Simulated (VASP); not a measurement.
Output of a VASP run:

OSZICAR:
```
       N       E                     dE             d eps       ncg     rms          rms(c)
DAV:   1     0.157043221124E+03    0.15704E+03   -0.68640E+03   480   0.127E+03
DAV:   2     0.453276716107E+02   -0.11172E+03   -0.10404E+03   640   0.340E+02
DAV:   3     0.353756020416E+02   -0.99521E+01   -0.97241E+01   700   0.952E+01
DAV:   4     0.350960054310E+02   -0.27960E+00   -0.27850E+00   668   0.184E+01
DAV:   5     0.350816325413E+02   -0.14373E-01   -0.14363E-01   728   0.360E+00    0.966E+01
DAV:   6     0.209453742677E+02   -0.14136E+02   -0.41811E+01   540   0.769E+01    0.205E+01
DAV:   7     0.205841541605E+02   -0.36122E+00   -0.20990E+00   800   0.143E+01    0.167E+01
DAV:   8     0.206197666636E+02    0.35613E-01   -0.71487E-02   584   0.314E+00    0.101E+01
DAV:   9     0.206322434052E+02    0.12477E-01   -0.52075E-01   504   0.721E+00    0.239E+00
DAV:  10     0.207406715142E+02    0.10843E+00   -0.51212E+01   480   0.117E+03    0.174E+00
DAV:  11     0.206718209093E+02   -0.68851E-01   -0.16995E-01   492   0.444E+02    0.507E+00
DAV:  12     0.205780385072E+02   -0.93782E-01   -0.53002E-01   480   0.106E+01    0.580E-01
DAV:  13     0.205785459815E+02    0.50747E-03   -0.16288E-03   624   0.383E-01    0.597E-01
DAV:  14     0.205770775051E+02   -0.14685E-02   -0.29964E-04   564   0.186E-01    0.586E-01
DAV:  15     0.205759055536E+02   -0.11720E-02   -0.98292E-04   588   0.305E-01    0.742E-01
DAV:  16     0.205757226195E+02   -0.18293E-03   -0.56277E-04   552   0.268E-01    0.379E-01
DAV:  17     0.205758597431E+02    0.13712E-03   -0.22139E-04   608   0.169E-01    0.210E-01
DAV:  18     0.205757525107E+02   -0.10723E-03   -0.59516E-05   612   0.944E-02    0.157E-01
DAV:  19     0.205757514127E+02   -0.10980E-05   -0.37925E-06   636   0.201E-02    0.979E-02
DAV:  20     0.205757483167E+02   -0.30960E-05   -0.41514E-06   640   0.229E-02    0.611E-02
DAV:  21     0.205757498203E+02    0.15036E-05   -0.24600E-06   568   0.122E-02    0.359E-02
DAV:  22     0.205757500056E+02    0.18531E-06   -0.15127E-06   596   0.102E-02    0.221E-02
DAV:  23     0.205757502259E+02    0.22030E-06   -0.51333E-07   664   0.513E-03    0.143E-02
DAV:  24     0.205757504485E+02    0.22264E-06   -0.90190E-07   536   0.976E-03    0.459E-03
DAV:  25     0.205757503872E+02   -0.61299E-07   -0.97495E-08   452   0.350E-03
   1 F= 0.20575750E+02 E0= 0.20575750E+02  d E =-.104491E-17
```

OUTCAR:
```
------------------------ aborting loop because EDIFF is reached ----------------------------------------
  FORCE on cell =-STRESS in cart. coord.  units (eV):
  Direction    XX          YY          ZZ          XY          YZ          ZX
  --------------------------------------------------------------------------------------
  Total        0.4917606      0.4917606      0.4917606      0.0000000     -0.0000000     -0.0000000
  in kB       10.8226647     10.8226647     10.8226647      0.0000000     -0.0000000     -0.0000000
  external PRESSURE =      10.8226647 kB  Pullay stress =       0.0000000 kB
  volume of cell :       72.80
      direct lattice vectors                 reciprocal lattice vectors
     0.000000000  3.314108468  3.314108468    -0.150870137  0.150870137  0.150870137
     3.314108468  0.000000000  3.314108468     0.150870137 -0.150870137  0.150870137
     3.314108468  3.314108468  0.000000000     0.150870137  0.150870137 -0.150870137
 POSITION                                       TOTAL-FORCE (eV/Angst)
 -----------------------------------------------------------------------------------
      0.00000      0.00000      0.00000         0.000000      0.000000     -0.000000
      3.31411      3.31411      3.31411        -0.000000     -0.000000      0.000000
 -----------------------------------------------------------------------------------
    total drift:                                0.000000      0.000000      0.000000
  FREE ENERGIE OF THE ION-ELECTRON SYSTEM (eV)
  ---------------------------------------------------
  free  energy   TOTEN  =        20.5757503872 eV

  energy  without entropy=       20.5757503872  energy(sigma->0) =       20.57575039
```
(Selected blocks of OUTCAR.)

**POSCAR**
```
SrTe
1
    0.0000000000     3.3141084679     3.3141084679
    3.3141084679     0.0000000000     3.3141084679
    3.3141084679     3.3141084679     0.0000000000
Sr Te
1 1
Direct
  0.0000000000   0.0000000000   0.0000000000
  0.5000000000   0.5000000000   0.5000000000
```

Question: Write an INCAR and KPOINTS that could have produced this output.

Answer: One answer among several that fit: the input of the run itself, revTPSS meta-GGA, plane waves, VASP's PBE PAW potentials (set 64).

File KPOINTS:
```
Automatic mesh
0
Gamma
7 7 7
0 0 0
```

### INCAR
```
SYSTEM = SrTe
PREC = Accurate
ENCUT = 520
EDIFF = 1E-7
NELM = 100
ALGO = Normal
LREAL = .FALSE.
LASPH = .TRUE.
ISMEAR = 0
SIGMA = 0.05
METAGGA = RTPSS
LMIXTAU = .TRUE.
LMAXMIX = 4
LWAVE = .FALSE.
LCHARG = .FALSE.
ISIF = 2
```

POTCAR, in this order: Sr_sv Te (PBE.64 set). Program: vasp_std.

The compound is SrTe in the rock salt structure. This cell is one point of a volume scan, at 0.97 of the reference volume.
